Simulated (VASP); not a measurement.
Calculation: LDA (Ceperley-Alder, Perdew-Zunger), VASP's LDA PAW potentials (set 64) (plane waves; VASP).

A VASP calculation is set up with these files.

INCAR:
```
! general
SYSTEM  = ZrS2
PREC    = Accurate
ENCUT   = 500
LREAL   = .FALSE.
LASPH   = .TRUE.

! electronic loop
EDIFF   = 1E-6
NELM    = 100
ALGO    = Normal
LMAXMIX = 4

! smearing
ISMEAR  = 0
SIGMA   = 0.05

! ions
IBRION  = 2
NSW     = 40
ISIF    = 3
EDIFFG  = -0.02

! output
LWAVE   = .FALSE.
LCHARG  = .FALSE.
```

File POSCAR:
```
ZrS2
1.0
  1.8010818375  -3.1195652722   0.0000000000
  1.8010818375   3.1195652722   0.0000000000
  0.0000000000   0.0000000000   5.6275918144
Zr S
1 2
Cart
  0.0000000000   0.0000000000   0.0000000000
  1.8010818375   1.0398571704   1.4483856978
  1.8010818375  -1.0398571704   4.1792061166
```

KPOINTS:
```
Automatic mesh
0
Gamma
7 7 4
0 0 0
```

POTCAR, in this order: Zr_sv S (LDA.64 set). Program: vasp_std.

Output

OSZICAR:
```
       N       E                     dE             d eps       ncg     rms          rms(c)
DAV:   1     0.169228497619E+03    0.16923E+03   -0.12107E+04   896   0.136E+03
DAV:   2    -0.163286628365E+02   -0.18556E+03   -0.18275E+03  1208   0.316E+02
DAV:   3    -0.251105205816E+02   -0.87819E+01   -0.87477E+01  1504   0.656E+01
DAV:   4    -0.253363271767E+02   -0.22581E+00   -0.22575E+00  1296   0.903E+00
DAV:   5    -0.253423438595E+02   -0.60167E-02   -0.60166E-02  1432   0.111E+00    0.183E+01
DAV:   6    -0.234904746408E+02    0.18519E+01   -0.79521E+00  1040   0.159E+01    0.899E+00
DAV:   7    -0.233992353802E+02    0.91239E-01   -0.63729E-01  1368   0.481E+00    0.376E+00
DAV:   8    -0.233937053887E+02    0.55300E-02   -0.77065E-02  1264   0.179E+00    0.745E-01
DAV:   9    -0.233923908760E+02    0.13145E-02   -0.91858E-03  1200   0.722E-01    0.396E-01
DAV:  10    -0.233924416609E+02   -0.50785E-04   -0.15919E-03  1432   0.312E-01    0.202E-01
DAV:  11    -0.233924006495E+02    0.41011E-04   -0.12177E-04  1200   0.856E-02    0.486E-02
DAV:  12    -0.233924033116E+02   -0.26621E-05   -0.24326E-05  1152   0.344E-02    0.205E-02
DAV:  13    -0.233924024356E+02    0.87592E-06   -0.39471E-06   968   0.112E-02
   1 F= -.23392402E+02 E0= -.23392402E+02  d E =-.233924E+02
       N       E                     dE             d eps       ncg     rms          rms(c)
DAV:   1    -0.233930024058E+02   -0.59909E-03   -0.23620E-02   896   0.133E+00    0.192E-01
DAV:   2    -0.233926206881E+02    0.38172E-03   -0.14848E-03  1184   0.265E-01    0.782E-02
DAV:   3    -0.233925309391E+02    0.89749E-04   -0.22951E-04  1200   0.127E-01    0.256E-02
DAV:   4    -0.233925226668E+02    0.82723E-05   -0.37887E-05  1528   0.414E-02    0.193E-02
DAV:   5    -0.233925228854E+02   -0.21859E-06   -0.45199E-06  1064   0.144E-02
   2 F= -.23392523E+02 E0= -.23392523E+02  d E =-.120450E-03
       N       E                     dE             d eps       ncg     rms          rms(c)
DAV:   1    -0.233926011890E+02   -0.78522E-04   -0.36369E-03   912   0.523E-01    0.746E-02
DAV:   2    -0.233925400932E+02    0.61096E-04   -0.22951E-04  1176   0.104E-01    0.304E-02
DAV:   3    -0.233925264699E+02    0.13623E-04   -0.35455E-05  1192   0.497E-02    0.103E-02
DAV:   4    -0.233925252674E+02    0.12024E-05   -0.60923E-06  1424   0.164E-02    0.790E-03
DAV:   5    -0.233925253155E+02   -0.48061E-07   -0.64279E-07   560   0.599E-03
   3 F= -.23392525E+02 E0= -.23392525E+02  d E =-.122880E-03
       N       E                     dE             d eps       ncg     rms          rms(c)
DAV:   1    -0.233931619408E+02   -0.63667E-03   -0.26405E-02   920   0.143E+00    0.211E-01
DAV:   2    -0.233926260981E+02    0.53584E-03   -0.22286E-03  1048   0.382E-01    0.863E-02
DAV:   3    -0.233925217053E+02    0.10439E-03   -0.31194E-04  1240   0.123E-01    0.297E-02
DAV:   4    -0.233925163209E+02    0.53844E-05   -0.44868E-05  1472   0.419E-02    0.241E-02
DAV:   5    -0.233925181083E+02   -0.17874E-05   -0.55872E-06  1312   0.158E-02    0.916E-03
DAV:   6    -0.233925185946E+02   -0.48633E-06   -0.34129E-06  1176   0.110E-02
   4 F= -.23392519E+02 E0= -.23392519E+02  d E =0.672089E-05
       N       E                     dE             d eps       ncg     rms          rms(c)
DAV:   1    -0.233927350036E+02   -0.21690E-03   -0.74211E-03   936   0.759E-01    0.112E-01
DAV:   2    -0.233925837974E+02    0.15121E-03   -0.62244E-04  1040   0.202E-01    0.456E-02
DAV:   3    -0.233925543721E+02    0.29425E-04   -0.88423E-05  1256   0.654E-02    0.159E-02
DAV:   4    -0.233925528574E+02    0.15148E-05   -0.12313E-05  1464   0.221E-02    0.129E-02
DAV:   5    -0.233925533236E+02   -0.46621E-06   -0.13134E-06   672   0.848E-03
   5 F= -.23392553E+02 E0= -.23392553E+02  d E =-.280081E-04
```

### OUTCAR
```
------------------------ aborting loop because EDIFF is reached ----------------------------------------
  FORCE on cell =-STRESS in cart. coord.  units (eV):
  Direction    XX          YY          ZZ          XY          YZ          ZX
  --------------------------------------------------------------------------------------
  Total        0.0128525      0.0128525     -0.0040724      0.0000000      0.0000000     -0.0000000
  in kB        0.3259327      0.3259327     -0.1032744      0.0000000      0.0000000     -0.0000000
  external PRESSURE =       0.1828637 kB  Pullay stress =       0.0000000 kB
  volume of cell :       63.18
      direct lattice vectors                 reciprocal lattice vectors
     1.798263558 -3.114683870 -0.000000000     0.278046006 -0.160529935  0.000000000
     1.798263558  3.114683870  0.000000000     0.278046006  0.160529935  0.000000000
     0.000000000  0.000000000  5.639902406     0.000000000 -0.000000000  0.177308033
 POSITION                                       TOTAL-FORCE (eV/Angst)
 -----------------------------------------------------------------------------------
      0.00000      0.00000      0.00000        -0.000000      0.000000      0.000000
      1.79826      1.03823      1.45217         0.000000     -0.000000     -0.005002
      1.79826     -1.03823      4.18773        -0.000000      0.000000      0.005002
 -----------------------------------------------------------------------------------
    total drift:                                0.000000     -0.000000      0.000000
  FREE ENERGIE OF THE ION-ELECTRON SYSTEM (eV)
  ---------------------------------------------------
  free  energy   TOTEN  =       -23.3925533236 eV

  energy  without entropy=      -23.3925533236  energy(sigma->0) =      -23.39255332

 reached required accuracy - stopping structural energy minimisation
```
(Selected blocks of OUTCAR.)

CONTCAR:
```
ZrS2
   1.00000000000000
     1.7982635584661188   -3.1146838696245118   -0.0000000000000000
     1.7982635584661188    3.1146838696245118    0.0000000000000000
     0.0000000000000000    0.0000000000000000    5.6399024060608083
  Zr              S
     1     2
Direct
     0.0000000000000000    0.0000000000000000    0.0000000000000000
     0.3333330000000032    0.6666669999999968    0.2574822785360140
     0.6666669999999968    0.3333330000000032    0.7425177214639861
```

The compound is ZrS2 in the 1T layered structure. This run relaxes it. Symmetry was kept, so distortions that lower it aren't found.
